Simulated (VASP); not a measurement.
Calculation: PBE GGA with D3 dispersion (zero damping), VASP's PBE PAW potentials (set 64) (plane waves; VASP 6.6.1).

VASP ran on this input.

File POSCAR:
```
Be2C
2.148580
  0.0000000000   1.0000002032   1.0000002032
  1.0000002032   0.0000000000   1.0000002032
  1.0000002032   1.0000002032   0.0000000000
Be C
2 1
Cart
  0.5000001016   0.5000001016   0.5000001016
  1.5000003048   1.5000003048   1.5000003048
  0.0000000000   0.0000000000   0.0000000000
```

### INCAR
```
SYSTEM = Be2C
PREC = Accurate
ENCUT = 520
EDIFF = 1E-7
NELM = 100
ALGO = Normal
LREAL = .FALSE.
LASPH = .TRUE.
ISMEAR = 0
SIGMA = 0.05
GGA = PE
IVDW = 11
LWAVE = .FALSE.
LCHARG = .FALSE.
LORBIT = 11
ICHARG = 11
```

File KPOINTS:
```
k-points along high-symmetry lines
15
Line-mode
Reciprocal
  0.000000   0.000000   0.000000 ! GAMMA
  0.500000   0.000000   0.500000 ! X

  0.500000   0.000000   0.500000 ! X
  0.625000   0.250000   0.625000 ! U

  0.375000   0.375000   0.750000 ! K
  0.000000   0.000000   0.000000 ! GAMMA

  0.000000   0.000000   0.000000 ! GAMMA
  0.500000   0.500000   0.500000 ! L

  0.500000   0.500000   0.500000 ! L
  0.500000   0.250000   0.750000 ! W

  0.500000   0.250000   0.750000 ! W
  0.500000   0.000000   0.500000 ! X
```

POTCAR, in this order: Be C (PBE.64 set). Program: vasp_std. Read from the step before: CHGCAR.

What VASP printed:

### OSZICAR
```
       N       E                     dE             d eps       ncg     rms          rms(c)
DAV:   1     0.634278578736E+01    0.63428E+01   -0.41782E+03  1448   0.914E+02
DAV:   2    -0.152653132787E+02   -0.21608E+02   -0.20284E+02  2288   0.126E+02
DAV:   3    -0.155701623567E+02   -0.30485E+00   -0.30485E+00  1832   0.154E+01
DAV:   4    -0.155716649041E+02   -0.15025E-02   -0.15025E-02  2224   0.101E+00
DAV:   5    -0.155716727303E+02   -0.78262E-05   -0.78262E-05  1880   0.327E-02
DAV:   6    -0.155716727755E+02   -0.45285E-07   -0.45285E-07  2144   0.213E-03
   1 F= -.16177931E+02 E0= -.16177931E+02  d E =-.529167E-15
```

**OUTCAR**
```
 val. band max:        7.9476072168   @ k =   0.0000   0.0000   0.0000

 cond. band min:       9.1144502890   @ k =   0.5000   0.0000   0.5000



 k-point     1 :       0.0000    0.0000    0.0000
  band No.  band energies     occupation
      1      -7.2563      2.00000
      2       7.9476      2.00000
      3       7.9476      2.00000
      4       7.9476      2.00000
      5      12.1170      0.00000
      6      12.1170      0.00000
      7      12.1170      0.00000
      8      14.9465      0.00000

 k-point     2 :       0.0357    0.0000    0.0357
  band No.  band energies     occupation
      1      -7.2288      2.00000
      2       7.7940      2.00000
      3       7.7940      2.00000
      4       7.8510      2.00000
      5      12.1369      0.00000
      6      12.2981      0.00000
      7      12.2981      0.00000
      8      15.0022      0.00000

 k-point     3 :       0.0714    0.0000    0.0714
  band No.  band energies     occupation
      1      -7.1463      2.00000
      2       7.4005      2.00000
      3       7.4005      2.00000
      4       7.5773      2.00000
      5      12.1957      0.00000
      6      12.7731      0.00000
      7      12.7731      0.00000
      8      15.1092      0.00000

 k-point     4 :       0.1071    0.0000    0.1071
  band No.  band energies     occupation
      1      -7.0095      2.00000
      2       6.8841      2.00000
      3       6.8841      2.00000
      4       7.1640      2.00000
      5      12.2912      0.00000
      6      13.4224      0.00000
      7      13.4224      0.00000
      8      15.0760      0.00000

 k-point     5 :       0.1429    0.0000    0.1429
  band No.  band energies     occupation
      1      -6.8195      2.00000
      2       6.3272      2.00000
      3       6.3272      2.00000
      4       6.6509      2.00000
      5      12.4193      0.00000
      6      14.1611      0.00000
      7      14.1611      0.00000
      8      14.6622      0.00000
...
```

The density is held fixed in this step, so its total energy and stress have no physical meaning.

The compound is Be2C in the antifluorite structure. It was relaxed first.
